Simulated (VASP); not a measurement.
# TaPbO4 (P2) in VASP: relaxation of cell and atoms with PBE

Aim: the relaxation of cell and atoms of TaPbO4 with PBE.

Everything below comes from runs of VASP 6.6.1. Logs are shortened: lines on timing, memory, paths and dates and some standing lists are left out, and cuts for length are marked.

### Step 1. The structure

It takes space group P2 (No. 3, monoclinic). The conventional cell has a = 5.201 Å, b = 6.017 Å, c = 5.391 Å, α = 90.00°, β = 92.53°, γ = 90.00°. Around Ta (site symmetry 2) lie 4 O at 1.89 to 1.95 Å. Ta (site symmetry 2) is surrounded by 6 O at 1.91 to 2.09 Å. Pb (site symmetry 2) has 6 O at 2.41 to 2.60 Å as nearest neighbours. Pb (site symmetry 2) is surrounded by 6 O at 2.23 to 2.31 Å. O (site symmetry 1) has 1 Ta at 1.89 Å as nearest neighbours. Around O (site symmetry 1) lie 2 Ta at 1.95 to 2.06 Å. O (site symmetry 1) has 1 Ta at 1.91 Å as nearest neighbours. O (site symmetry 1) has 2 Ta at 2.09 to 2.28 Å and 1 Pb at 2.23 Å as nearest neighbours.

The cell was built by a generator and needn't be a form met in nature.

### Step 2. Relaxation of cell and atoms, PBE

INCAR reads:

```
SYSTEM = TaPbO4
PREC     = Accurate       ! precision mode
ENCUT    = 520            ! plane-wave cutoff, eV
EDIFF    = 1E-6           ! SCF threshold, eV
ISMEAR   = 0              ! smearing method
SIGMA    = 0.1            ! smearing width, eV
LREAL    = .False.        ! projectors in reciprocal space
LASPH    = .True.         ! aspherical terms in the spheres
NELM     = 120            ! most SCF steps
ALGO     = Normal         ! electronic algorithm
ISIF     = 3              ! what is computed and relaxed
LWAVE    = .False.        ! write WAVECAR
LCHARG   = .False.        ! write CHGCAR
GGA      = PE             ! functional
IBRION   = 2              ! ionic algorithm
NSW      = 90             ! ionic steps
EDIFFG   = -0.01          ! ionic threshold
KPAR     = 8
```

KPOINTS reads:

```
Automatic mesh
0
Gamma
  6 6 6
  0 0 0
```

POSCAR reads:

```
TaPbO4
1.0
    5.2013416400      0.0000000000      0.0000000000
    0.0000000000      6.0173958600      0.0000000000
   -0.2377470100      0.0000000000      5.3861039100
Ta Pb O
2 2 8
Direct
    0.0000000000      0.1763746300      0.0000000000
    0.0000000000      0.8279068200      0.5000000000
    0.5000000000      0.2883046800      0.5000000000
    0.5000000000      0.6824892400      0.0000000000
    0.7481895500      0.3838367800      0.8858509400
    0.2518104500      0.3838367800      0.1141490600
    0.8298801300      0.0845261100      0.2989122100
    0.1701198700      0.0845261100      0.7010877900
    0.2511728900      0.6338637400      0.6515455000
    0.7488271100      0.6338637400      0.3484545000
    0.2237211000      0.8957876800      0.1955916600
    0.7762789000      0.8957876800      0.8044083400
```

Potentials or basis: VASP PAW PBE potentials, release 64 (Ta_pv, Pb_d, O).

Run with:

```
$ cat potpaw_PBE.64/Ta_pv/POTCAR potpaw_PBE.64/Pb_d/POTCAR potpaw_PBE.64/O/POTCAR > POTCAR
$ mpirun -np 8 vasp_std > vasp.out
```

OUTCAR:

```text
SYSTEM = TaPbO4
   PREC = Accurate
   ENCUT = 520
   EDIFF = 1E-6
   ISMEAR = 0
   LREAL = .False.
   LASPH = .True.
   NELM = 120
   ISIF = 3
   GGA = PE
   IBRION = 2
   NSW = 90
   EDIFFG = -0.01

 ion  position               nearest neighbor table
   1  0.000  0.176  0.000-   5 1.89   6 1.89   7 1.95   8 1.95  11 2.28  12 2.28   2 3.42   2 3.42
                             3 3.72   3 3.72
   2  0.000  0.828  0.500-   9 1.91  10 1.91   7 2.06   8 2.06  11 2.09  12 2.09   1 3.42   1 3.42
                             4 3.77   4 3.77   3 3.80   3 3.80
   3  0.500  0.288  0.500-   7 2.41   8 2.41   5 2.47   6 2.47   9 2.60  10 2.60   4 3.59   4 3.59
                             1 3.72   1 3.72   2 3.80   2 3.80
   4  0.500  0.682  0.000-  11 2.23  12 2.23   9 2.25  10 2.25   5 2.31   6 2.31   3 3.59   3 3.59
                             2 3.77   2 3.77
   5  0.748  0.384  0.886-   1 1.89   4 2.31   3 2.47
   6  0.252  0.384  0.114-   1 1.89   4 2.31   3 2.47
   7  0.830  0.085  0.299-   1 1.95   2 2.06   3 2.41
   8  0.170  0.085  0.701-   1 1.95   2 2.06   3 2.41
   9  0.251  0.634  0.652-   2 1.91   4 2.25   3 2.60
  10  0.749  0.634  0.348-   2 1.91   4 2.25   3 2.60
  11  0.224  0.896  0.196-   2 2.09   4 2.23   1 2.28
  12  0.776  0.896  0.804-   2 2.09   4 2.23   1 2.28

  LATTYP: Found a simple monoclinic cell.
 ALAT       =     5.2013416400
 B/A-ratio  =     1.1568930242
 C/A-ratio  =     1.0365303614
 COS(beta)  =    -0.0440978743

  Lattice vectors:

 A1 = (   5.2013416400,   0.0000000000,   0.0000000000)
 A2 = (   0.0000000000,   6.0173958600,   0.0000000000)
 A3 = (  -0.2377470100,   0.0000000000,   5.3861039100)

Analysis of symmetry for initial positions (statically):
=====================================================================
 Subroutine PRICEL returns:
 Original cell was already a primitive cell.

 Routine SETGRP: Setting up the symmetry group for a
 simple monoclinic supercell.

 Subroutine GETGRP returns: Found  2 space group operations
 (whereof  2 operations were pure point group operations)
 out of a pool of  4 trial point group operations.

The static configuration has the point symmetry C_2 .

Analysis of symmetry for dynamics (positions and initial velocities):
=====================================================================
 Subroutine PRICEL returns:
 Original cell was already a primitive cell.

 Routine SETGRP: Setting up the symmetry group for a
 simple monoclinic supercell.

 Subroutine GETGRP returns: Found  2 space group operations
 (whereof  2 operations were pure point group operations)
 out of a pool of  4 trial point group operations.

[... 145 lines left out ...]
   GGA     = PE    functional components
   LHFCALC =     F    Hartree Fock is set to
   AEXX    =    0.0000 exact exchange contribution
   IVDW    =     0    specifies the selected vdW correction
   LEPSILON=     F    determine dielectric tensor
   LRPA    =     F    only Hartree local field effects (RPA)
 conjugate gradient relaxation of ions
 non-spin polarized calculation
 Gauss-broadening in eV      SIGMA  =   0.10
  energy-cutoff  :      520.00
  volume of cell :      168.58
 maximum number of plane-waves:      4566
   NGX = 19   NGY = 23   NGZ = 21

--------------------------------------- Ionic step        1  -------------------------------------------

 number of electron      97.9999996 magnetization

 Free energy of the ion-electron system (eV)
  ---------------------------------------------------
  ext. energy  EPLUGINS =         0.00000000
  ---------------------------------------------------
  free energy    TOTEN  =       -95.06921614 eV

  energy without entropy =      -95.06910103  energy(sigma->0) =      -95.06915858

------------------------ aborting loop because EDIFF is reached ----------------------------------------

  FORCE on cell =-STRESS in cart. coord.  units (eV):
  Direction    XX          YY          ZZ          XY          YZ          ZX
  --------------------------------------------------------------------------------------
  -------------------------------------------------------------------------------------
  Total       -0.0534706      0.0163004     -0.0261166      0.0000000      0.0000000     -0.0014613
  in kB       -0.5081911      0.1549209     -0.2482158      0.0000000      0.0000000     -0.0138879
  external PRESSURE =      -0.2004953 kB  Pullay stress =       0.0000000 kB
[... 119 lines left out ...]
  FREE ENERGIE OF THE ION-ELECTRON SYSTEM (eV)
  ---------------------------------------------------
  free  energy   TOTEN  =       -95.0696861621 eV

  energy  without entropy=      -95.0695627031  energy(sigma->0) =      -95.06962443

[... ionic steps 4 to 7 ...]

--------------------------------------- Ionic step        8  -------------------------------------------

 number of electron      97.9999994 magnetization

------------------------ aborting loop because EDIFF is reached ----------------------------------------
[... 87 lines left out ...]
--------------------------------------- Ionic step       10  -------------------------------------------

 number of electron      97.9999994 magnetization

 Free energy of the ion-electron system (eV)
  ---------------------------------------------------
  ext. energy  EPLUGINS =         0.00000000
  ---------------------------------------------------
  free energy    TOTEN  =       -95.07008584 eV

  energy without entropy =      -95.06995716  energy(sigma->0) =      -95.07002150

 E-fermi :   3.8904     XC(G=0): -10.5472

 val. band max:        3.7650798175   @ k =   0.5000   0.0000   0.0000
 cond. band min:       4.0241229631   @ k =   0.0000   0.0000   0.5000
 fundamental gap:      0.2590431457
 Fermi energy:         3.8903985608

 k-point     1 :       0.0000    0.0000    0.0000
  band No.  band energies     occupation
      1     -31.2780      2.00000
      2     -31.2407      2.00000
      3     -31.2029      2.00000
      4     -31.0279      2.00000
      5     -30.9650      2.00000
      6     -30.9555      2.00000
[... 1453 lines left out ...]
     57       8.7266      0.00000
     58       9.1491      0.00000

 [... further k-points ...]

------------------------ aborting loop because EDIFF is reached ----------------------------------------

  FORCE on cell =-STRESS in cart. coord.  units (eV):
  Direction    XX          YY          ZZ          XY          YZ          ZX
  --------------------------------------------------------------------------------------
  -------------------------------------------------------------------------------------
  Total       -0.0015581      0.0048349      0.0153580      0.0000000      0.0000000      0.0008305
  in kB       -0.0147987      0.0459210      0.1458674      0.0000000      0.0000000      0.0078881
  external PRESSURE =       0.0589966 kB  Pullay stress =       0.0000000 kB
[... 27 lines left out ...]
  FREE ENERGIE OF THE ION-ELECTRON SYSTEM (eV)
  ---------------------------------------------------
  free  energy   TOTEN  =       -95.0700858356 eV

  energy  without entropy=      -95.0699571578  energy(sigma->0) =      -95.07002150

 reached required accuracy - stopping structural energy minimisation
```

Run time: 8.9 min. Hardware: 8 MPI ranks of Intel Xeon Platinum 8488C (Sapphire Rapids), shared host; peak memory 0.76 GiB.

Results:

| Quantity | Value |
| --- | --- |
| Free energy | -95.0701 eV |
| Relaxed volume | 14.06 Å³/atom |
| Relaxed cell | a = 5.203 Å, b = 6.019 Å, c = 5.393 Å, α = 90.00°, β = 92.53°, γ = 90.00° |
| Space group after relaxing (to 0.05 Å) | P2 (No. 3) |
| Energy gained by relaxing | 0.1 meV/atom |
| Ionic steps | 10 |
| Pressure after relaxing | 0.0 GPa |
| Largest force after relaxing | 0.005 eV/Å |
| Band gap on the k mesh | 0.26 eV, indirect (least direct gap 0.89 eV) |

Forces on the atoms (eV/Å):
```
Ta   0.000 -0.004  0.000
Ta   0.000  0.003  0.000
Pb   0.000 -0.002  0.000
Pb   0.000 -0.003  0.000
O   -0.001  0.001  0.003
O    0.001  0.001 -0.003
O    0.003  0.000 -0.001
O   -0.003  0.000  0.001
O   -0.003  0.004  0.002
O    0.003  0.004 -0.002
O   -0.001 -0.001 -0.002
O    0.001 -0.001  0.002
```

The path:
```tsv
step	energy change (eV)	largest force (eV/Å)	pressure (GPa)	volume (Å³)
1	0.0000	0.0662	-0.02	168.58
2	-0.0005	0.0467	0.16	168.53
3	-0.0005	0.0408	0.14	168.54
4	-0.0007	0.0349	-0.09	168.78
5	-0.0007	0.0270	-0.05	168.73
6	-0.0008	0.0153	-0.01	168.72
7	-0.0008	0.0128	-0.02	168.72
8	-0.0008	0.0115	0.01	168.69
9	-0.0008	0.0186	0.02	168.67
10	-0.0009	0.0053	0.01	168.69
```

Final structure:
```xyz
12
Lattice="5.2026 0.0000 0.0000 0.0000 6.0186 0.0000 -0.2378 0.0000 5.3873" Properties=species:S:1:pos:R:3 pbc="T T T"
Ta    0.0000    1.0620    0.0000
Ta   -0.1189    4.9833    2.6936
Pb    2.4824    1.7393    2.6936
Pb    2.6013    4.1102    0.0000
O     3.6818    2.3061    4.7736
O     1.2830    2.3061    0.6137
O     4.2517    0.5128    1.6138
O     0.7130    0.5128    3.7734
O     1.1499    3.8123    3.5103
O     3.8148    3.8123    1.8770
O     1.1182    5.3903    1.0571
O     3.8466    5.3903    4.3301
```

Caveat: spin-orbit coupling is left out, which as a rule narrows the gap of such compounds by several tenths of an eV. A k mesh can miss the band edges.
